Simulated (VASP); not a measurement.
# Hf18ZnH8C2O37 in VASP: single point with PBE+D3(BJ)

Aim: the single point of Hf18ZnH8C2O37 with PBE+D3(BJ).

Everything below comes from runs of VASP 6.6.1. Logs are shortened: lines on timing, memory, paths and dates and some standing lists are left out, and cuts for length are marked.

## 1. The cell of the first run

The cell holds a slab with vacuum, 66 atoms: a = 10.776 Å, b = 10.776 Å, c = 19.899 Å, α = 90.00°, β = 90.00°, γ = 60.00°.

## 2. Single point, PBE+D3(BJ)

File INCAR:

```
  PREC = Accurate
  ENCUT = 520
  EDIFF = 1E-6
  ISMEAR = 0
  SIGMA = 0.03
  LREAL = Auto
  LASPH = True
  NELM = 120
  ALGO = Normal
  ISIF = 2
  LWAVE = False
  LCHARG = False
  GGA = PE
  IVDW = 12
  NBANDS = 254
  GGA_COMPAT = False
  NELMDL = -8
```

File KPOINTS:

```
Automatic mesh
0
Gamma
  1 1 1
```

File POSCAR:

```
Hf18ZnH8C2O37
1.0
   10.7763070000      0.0000000000      0.0000000000
    5.3881540000      9.3325560000      0.0000000000
    0.0000000000      0.0000000000     19.8994090000
Hf O H Zn C
18 37 8 1 2
Direct
    0.8888890000      0.2222220000      0.1624790000
    0.2222220000      0.2222220000      0.1624790000
    0.5555560000      0.2222220000      0.1624790000
    0.8888890000      0.5555560000      0.1624790000
    0.2222220000      0.5555560000      0.1624790000
    0.5555560000      0.5555560000      0.1624790000
    0.8888890000      0.8888890000      0.1624790000
    0.2222220000      0.8888890000      0.1624790000
    0.5555560000      0.8888890000      0.1624790000
   -0.0053193719      0.0026037244      0.3050386481
    0.3341732937      0.0046265314      0.3050797756
    0.6670433307     -0.0011143842      0.3038536268
   -0.0004427014      0.3336913817      0.3051290610
    0.3326247961      0.3280332598      0.3048642293
    0.6734752602      0.3272723740      0.3047946357
    0.0000416818      0.6667535398      0.3049289367
    0.3219773284      0.6895387895      0.3091466005
    0.6683383764      0.6660241698      0.3063155598
    0.1099335036      0.4443134728      0.3438199093
    0.4787977144      0.3762351099      0.3627762898
    0.7814599379      0.4411856697      0.3417219887
    0.0962850523      0.7887263618      0.3433135795
    0.4466209135      0.7903882642      0.3421775891
    0.7799470918      0.7765824525      0.3441124332
    0.1088910731      0.1160151956      0.3429775328
    0.4442827286      0.1077315981      0.3439399310
    0.7810389175      0.1075579830      0.3440700574
    0.0000000000      0.0000000000      0.1993260000
    0.3333330000      0.0000000000      0.1993260000
    0.6666670000      0.0000000000      0.1993260000
    0.0000000000      0.3333330000      0.1993260000
    0.3333330000      0.3333330000      0.1993260000
    0.6666670000      0.3333330000      0.1993260000
    0.0000000000      0.6666670000      0.1993260000
    0.3333330000      0.6666670000      0.1993260000
    0.6666670000      0.6666670000      0.1993260000
    0.8880488025      0.2216776478      0.2670411376
    0.2228389682      0.2235750531      0.2672307254
    0.5555982723      0.2218441584      0.2660260713
    0.8882444298      0.5573481522      0.2672953795
    0.2354071678      0.5517524695      0.2735465487
    0.5456336343      0.5519661341      0.2745734827
    0.8856555321      0.8896147676      0.2661702648
    0.2196644900      0.8925061599      0.2689975450
    0.5590120032      0.8888775007      0.2665162441
    0.7777780000      0.7777780000      0.1256320000
    0.1111110000      0.7777780000      0.1256320000
    0.4444440000      0.7777780000      0.1256320000
    0.7777780000      0.1111110000      0.1256320000
    0.1111110000      0.1111110000      0.1256320000
    0.4444440000      0.1111110000      0.1256320000
    0.7777780000      0.4444440000      0.1256320000
    0.1111110000      0.4444440000      0.1256320000
    0.4444440000      0.4444440000      0.1256320000
    0.3531691456      0.6265196657      0.4100403548
    0.2650808660      0.6677149897      0.4357606027
    0.4358658060      0.4592518593      0.3951128086
    0.2724696677      0.9947162089      0.5269928761
    0.2056479682      0.8758418707      0.5173507570
    0.1970704301      0.9860244930      0.4494726740
    0.7301157298      0.6612465528      0.4418782013
    0.6914271927      0.6428192171      0.5249145416
    0.6943480054      0.5220736740      0.4636605443
    0.4548049566      0.7666220824      0.4650173549
    0.2646147810      0.9208627369      0.4914111641
    0.6615721336      0.6346360078      0.4728387898
```

Potentials or basis: VASP PAW PBE potentials, release 64 (Hf_pv, O, H, Zn, C).

Command:

```sh
cat potpaw_PBE.64/Hf_pv/POTCAR potpaw_PBE.64/O/POTCAR potpaw_PBE.64/H/POTCAR potpaw_PBE.64/Zn/POTCAR potpaw_PBE.64/C/POTCAR > POTCAR
mpirun -np 1 vasp_gam > vasp.out
```

OUTCAR:

```text
PREC = Accurate
   ENCUT = 520
   EDIFF = 1E-6
   ISMEAR = 0
   LREAL = Auto
   LASPH = True
   NELM = 120
   ISIF = 2
   GGA = PE
   IVDW = 12
   NELMDL = -8
 IVDW          = 12

 ion  position               nearest neighbor table
   1  0.889  0.222  0.162-  37 2.08  50 2.20  33 2.20  49 2.20  31 2.20  52 2.20  28 2.20  15 3.47
                            10 3.50  13 3.52   3 3.59   2 3.59   8 3.59   7 3.59   6 3.59   4 3.59
   2  0.222  0.222  0.162-  38 2.08  51 2.20  31 2.20  50 2.20  32 2.20  53 2.20  29 2.20  14 3.48
                            11 3.49  13 3.52   1 3.59   8 3.59   9 3.59   4 3.59   3 3.59   5 3.59
   3  0.556  0.222  0.162-  39 2.06  49 2.20  33 2.20  30 2.20  54 2.20  32 2.20  51 2.20  12 3.50
                            15 3.51  14 3.52   1 3.59   7 3.59   9 3.59   2 3.59   5 3.59   6 3.59
   4  0.889  0.556  0.162-  40 2.09  36 2.20  53 2.20  34 2.20  46 2.20  52 2.20  31 2.20  16 3.51
                            13 3.51  18 3.53   6 3.59   5 3.59   9 3.59   7 3.59   2 3.59   1 3.59
   5  0.222  0.556  0.162-  34 2.20  54 2.20  35 2.20  47 2.20  53 2.20  32 2.20  41 2.21  16 3.51
                            14 3.54   4 3.59   7 3.59   8 3.59   6 3.59   3 3.59   2 3.59  17 3.65
   6  0.556  0.556  0.162-  52 2.20  36 2.20  48 2.20  35 2.20  33 2.20  54 2.20  42 2.23  18 3.54
                            15 3.54   4 3.59   9 3.59   8 3.59   1 3.59   5 3.59   3 3.59  17 3.65
   7  0.889  0.889  0.162-  43 2.06  47 2.20  30 2.20  46 2.20  28 2.20  49 2.20  34 2.20  12 3.49
                            10 3.50  16 3.51   9 3.59   8 3.59   5 3.59   3 3.59   4 3.59   1 3.59
   8  0.222  0.889  0.162-  44 2.12  48 2.20  28 2.20  47 2.20  29 2.20  50 2.20  35 2.20  17 3.46
                            10 3.54  11 3.55   7 3.59   1 3.59   5 3.59   2 3.59   6 3.59   9 3.59
   9  0.556  0.889  0.162-  45 2.07  46 2.20  30 2.20  36 2.20  51 2.20  29 2.20  48 2.20  12 3.49
[... 44 lines left out ...]
  44  0.220  0.893  0.269-  17 2.06   8 2.12  10 2.22  11 2.23
  45  0.559  0.889  0.267-   9 2.07  12 2.17  18 2.23  11 2.23
  46  0.778  0.778  0.126-   9 2.20   7 2.20   4 2.20
  47  0.111  0.778  0.126-   7 2.20   8 2.20   5 2.20
  48  0.444  0.778  0.126-   8 2.20   6 2.20   9 2.20
  49  0.778  0.111  0.126-   3 2.20   1 2.20   7 2.20
  50  0.111  0.111  0.126-   1 2.20   2 2.20   8 2.20
  51  0.444  0.111  0.126-   2 2.20   9 2.20   3 2.20
  52  0.778  0.444  0.126-   6 2.20   1 2.20   4 2.20
  53  0.111  0.444  0.126-   4 2.20   2 2.20   5 2.20
  54  0.444  0.444  0.126-   5 2.20   3 2.20   6 2.20
  55  0.353  0.627  0.410-  56 0.97  17 2.09
  56  0.265  0.668  0.436-  55 0.97
  57  0.436  0.459  0.395-  20 1.01
  58  0.272  0.995  0.527-  65 1.10
  59  0.206  0.876  0.517-  65 1.10
  60  0.197  0.986  0.449-  65 1.10
  61  0.730  0.661  0.442-  66 1.10
  62  0.691  0.643  0.525-  66 1.10
  63  0.694  0.522  0.464-  66 1.10
  64  0.455  0.767  0.465-  65 1.96  66 1.96  23 2.45
  65  0.265  0.921  0.491-  60 1.10  58 1.10  59 1.10  64 1.96
  66  0.662  0.635  0.473-  63 1.10  62 1.10  61 1.10  64 1.96

  LATTYP: Found a hexagonal cell.
 ALAT       =    10.7763075782
 C/A-ratio  =     1.8465888112

  Lattice vectors:

 A1 = (  -5.3881540000,  -9.3325560000,   0.0000000000)
 A2 = (  10.7763070000,   0.0000000000,   0.0000000000)
 A3 = (   0.0000000000,   0.0000000000,  19.8994090000)

Analysis of symmetry for initial positions (statically):
=====================================================================
 Subroutine PRICEL returns:
 Original cell was already a primitive cell.

 Routine SETGRP: Setting up the symmetry group for a
 hexagonal supercell.

 Subroutine GETGRP returns: Found  1 space group operations
 (whereof  1 operations were pure point group operations)
 out of a pool of 24 trial point group operations.

The static configuration has the point symmetry C_1 .

Analysis of symmetry for dynamics (positions and initial velocities):
=====================================================================
 Subroutine PRICEL returns:
 Original cell was already a primitive cell.

 Routine SETGRP: Setting up the symmetry group for a
 hexagonal supercell.

 Subroutine GETGRP returns: Found  1 space group operations
 (whereof  1 operations were pure point group operations)
 out of a pool of 24 trial point group operations.

The dynamic configuration has the point symmetry C_1 .

 Subroutine INISYM returns: Found  1 space group operations
 (whereof  1 operations are pure point group operations),
[... 170 lines left out ...]

  Shift w.r.t. Gamma in fractional coordinates (k-lattice)
     0.000000000  0.000000000  0.000000000

 Subroutine IBZKPT returns following result:
 ===========================================

 Found      1 irreducible k-points:

 Following reciprocal coordinates:
            Coordinates               Weight
  0.000000  0.000000  0.000000      1.000000
   k-points           NKPTS =      1   k-points in BZ     NKDIM =      1   number of bands    NBANDS=    254
   number of dos      NEDOS =    301   number of ions     NIONS =     66
   total plane-waves  NPLWV = 960000
   dimension x,y,z NGX =    80 NGY =   80 NGZ =  150
   dimension x,y,z NGXF=   160 NGYF=  160 NGZF=  300
   ions per type =              18  37   8   1   2
   NGX,Y,Z   is equivalent  to a cutoff of  12.34, 12.34, 12.53 a.u.
   NGXF,Y,Z  is equivalent  to a cutoff of  24.68, 24.68, 25.06 a.u.
 SYSTEM =  unknown system
   PREC   = accura    normal or accurate (medium, high low for compatibility)
   ISTART =      0    job   : 0-new  1-cont  2-samecut
   ICHARG =      2    charge: 1-file 2-atom 10-const
   ISPIN  =      1    spin polarized calculation?
   LNONCOLLINEAR =      F non collinear calculations
   LSORBIT =      F    spin-orbit coupling
   LASPH  =      T    aspherical Exc in radial PAW
   ENCUT  =  520.0 eV  38.22 Ry    6.18 a.u.  20.04 20.04 37.00*2*pi/ulx,y,z
   NELM   =    120;   NELMIN=  2; NELMDL= -8     # of ELM steps
   EDIFF  = 0.1E-05   stopping-criterion for ELM
   LREAL  =      T    real-space projection
   EDIFFG = 0.1E-04   stopping-criterion for IOM
   NSW    =      0    number of steps for IOM
   IBRION =     -1    ionic relax: 0-MD 1-quasi-New 2-CG
   NFREE  =      0    steps in history (QN), initial steepest desc. (CG)
   ISIF   =      2    stress and relaxation
   ISYM   =      2    0-nonsym 1-usesym 2-fastsym
   POTIM  = 0.5000    time-step for ionic-motion
   TEBEG  =    0.0;   TEEND  =   0.0 temperature during run
   PSTRESS=    0.0 pullay stress
   NELECT =     430.0000    total number of electrons
   NUPDOWN=      -1.0000    fix difference up-down
   EMIN   =  10.00;   EMAX   =-10.00  energy-range for DOS
   EFERMI =   0.00;   METHOD = LEGACY
   ISMEAR =     0;   SIGMA  =   0.03  broadening in eV -4-tet -1-fermi 0-gaus
   EFERMI_NEDOS =   21; number of points for ismear=-14 and -15
   IALGO  =     38    algorithm
   IMIX   =      4    mixing-type and parameters
     AMIX     =   0.40;   BMIX     =  1.00
     AMIX_MAG =   1.60;   BMIX_MAG =  1.00
  volume/ion in A,a.u.               =      30.32       204.63
  Fermi-wavevector in a.u.,A,eV,Ry     =   0.980530  1.852932 13.081164  0.961438
  Thomas-Fermi vector in A             =   2.111467
   LORBIT       =      0    0 simple, 1 ext, 2 COOP (PROOUT), +10 PAW based schemes
   GGA     = PE    functional components
   LHFCALC =     F    Hartree Fock is set to
   AEXX    =    0.0000 exact exchange contribution
   IVDW    =    12    specifies the selected vdW correction
   LEPSILON=     F    determine dielectric tensor
   LRPA    =     F    only Hartree local field effects (RPA)
 non-spin polarized calculation
 Gauss-broadening in eV      SIGMA  =   0.03
  energy-cutoff  :      520.00
  volume of cell :     2001.29
 maximum number of plane-waves:     26902
   NGX = 41   NGY = 41   NGZ = 73

 number of electron     429.9999971 magnetization

 Free energy of the ion-electron system (eV)
  ---------------------------------------------------
  ext. energy  EPLUGINS =         0.00000000
  ---------------------------------------------------
  free energy    TOTEN  =      -589.13676251 eV

  energy without entropy =     -589.13676251  energy(sigma->0) =     -589.13676251

 E-fermi :  -1.8996     XC(G=0):  -4.6787

 val. band max:       -2.1386926426   @ k =   0.0000   0.0000   0.0000
 cond. band min:       0.9664527315   @ k =   0.0000   0.0000   0.0000
 fundamental gap:      3.1051453741
 Fermi energy:        -1.8996013833

 k-point     1 :       0.0000    0.0000    0.0000
  band No.  band energies     occupation
      1     -33.4112      2.00000
      2     -33.3682      2.00000
      3     -33.3389      2.00000
      4     -33.3360      2.00000
      5     -33.3171      2.00000
      6     -33.3151      2.00000
[... 219 lines left out ...]
    226       1.3203      0.00000
    227       1.3416      0.00000
 [bands above 227 left out]

------------------------ aborting loop because EDIFF is reached ----------------------------------------

 Edisp (eV)   -8.94309

 E8    (eV) :    -3.9341

  FORCE on cell =-STRESS in cart. coord.  units (eV):
  Direction    XX          YY          ZZ          XY          YZ          ZX
  --------------------------------------------------------------------------------------
  -------------------------------------------------------------------------------------
  Total     -68.88483   -59.93032    -4.81818    -0.38609     0.16710    -0.07679
  in kB     -55.14719   -47.97847    -3.85730    -0.30910     0.13378    -0.06147
  external pressure =      -35.66 kB  Pullay stress =        0.00 kB

 VOLUME and BASIS-vectors are now :
 -----------------------------------------------------------------------------
  energy-cutoff  :      520.00
  volume of cell :     2001.29
      direct lattice vectors                 reciprocal lattice vectors
    10.776307000  0.000000000  0.000000000     0.092796168 -0.053575896  0.000000000
     5.388154000  9.332556000  0.000000000     0.000000000  0.107151781  0.000000000
     0.000000000  0.000000000 19.899409000     0.000000000  0.000000000  0.050252749

 POSITION                                       TOTAL-FORCE (eV/Angst)
 -----------------------------------------------------------------------------------
     10.77631      2.07390      3.23324        -0.051172     -0.061950      0.224662
      3.59210      2.07390      3.23324         0.059003     -0.006096      0.205740
      7.18421      2.07390      3.23324        -0.008275     -0.057344      0.251271
     12.57236      5.18476      3.23324        -0.066985     -0.014156      0.417319
      5.38815      5.18476      3.23324         0.700031      0.081581      1.057250
      8.98026      5.18476      3.23324        -0.630056      0.136509      1.140331
[... 58 lines left out ...]
      7.81332      8.59400      9.77879        -0.008507      0.017524      0.008345
     10.54882      5.92278      9.40921         0.025701     -0.017589      0.003795
 -----------------------------------------------------------------------------------
    total drift:                                0.018901     -0.020165      0.004470

  FREE ENERGIE OF THE ION-ELECTRON SYSTEM (eV)
  ---------------------------------------------------
  free  energy   TOTEN  =      -598.0798543618 eV

  energy  without entropy=     -598.0798543618  energy(sigma->0) =     -598.07985436
```

Run time: 48 min. Hardware: 1 thread of Intel Xeon 8259CL, shared host; peak memory 1.8 GiB.

Results:

```yaml
Free_energy: -598.0799 eV
Largest_force: 1.310 eV/Å
Band_gap_on_the_k_mesh: 3.11 eV
Dispersion_energy_per_atom: -0.136 eV
```

Forces on the atoms (eV/Å):
```
Hf  -0.051 -0.062  0.225
Hf   0.059 -0.006  0.206
Hf  -0.008 -0.057  0.251
Hf  -0.067 -0.014  0.417
Hf   0.700  0.082  1.057
Hf  -0.630  0.137  1.140
Hf  -0.060  0.176  0.226
Hf  -0.034 -0.393  0.428
Hf   0.091  0.070  0.359
Hf  -0.028 -0.006 -0.160
Hf   0.017 -0.009 -0.150
Hf   0.002 -0.017 -0.182
Hf  -0.011 -0.004 -0.160
Hf   0.015 -0.044 -0.144
Hf  -0.009 -0.039 -0.135
Hf  -0.031  0.029 -0.150
Hf   0.009  0.040 -0.055
Hf   0.018  0.022 -0.149
O   -0.002 -0.001 -0.096
O   -0.001 -0.094 -0.170
O    0.007 -0.010 -0.098
O    0.008  0.013 -0.105
O   -0.004  0.017 -0.109
O    0.004 -0.003 -0.101
O    0.004  0.020 -0.092
O   -0.021  0.001 -0.111
O    0.020  0.001 -0.113
O    0.015 -0.080  0.195
O   -0.022 -0.013  0.314
O   -0.012  0.119 -0.167
O   -0.011 -0.016  0.282
O   -0.172  0.194  0.120
O    0.183  0.243  0.152
O    0.621 -0.391  0.548
O    0.026  0.453 -0.317
O   -0.630 -0.439  0.708
O   -0.013  0.002 -0.001
O    0.017 -0.003  0.004
O   -0.002 -0.005 -0.023
O    0.003  0.004 -0.002
O   -0.009 -0.013  0.001
O    0.016 -0.005  0.003
O   -0.003  0.001 -0.010
O   -0.001 -0.027  0.007
O    0.020  0.007 -0.012
O    0.004 -0.108 -0.353
O   -0.069 -0.031 -0.443
O    0.064 -0.020 -0.449
O    0.052  0.015 -0.389
O    0.016  0.028 -0.419
O   -0.071  0.014 -0.390
O   -0.014  0.033 -0.414
O    0.008  0.030 -0.408
O    0.006  0.061 -0.469
O    0.083 -0.023 -0.219
H   -0.097  0.056  0.077
H    0.005  0.076  0.062
H    0.009  0.014  0.011
H   -0.023 -0.015  0.011
H   -0.010  0.012 -0.021
H    0.022  0.006 -0.025
H    0.000  0.006  0.022
H   -0.013 -0.031 -0.006
Zn  -0.012 -0.003 -0.021
C   -0.009  0.018  0.008
C    0.026 -0.018  0.004
```

Caveat: the k points lie up to 0.67 Å⁻¹ apart; there is no dipole correction, which matters where the two faces differ; spin-orbit coupling is left out, which moves the levels of the heavy elements.
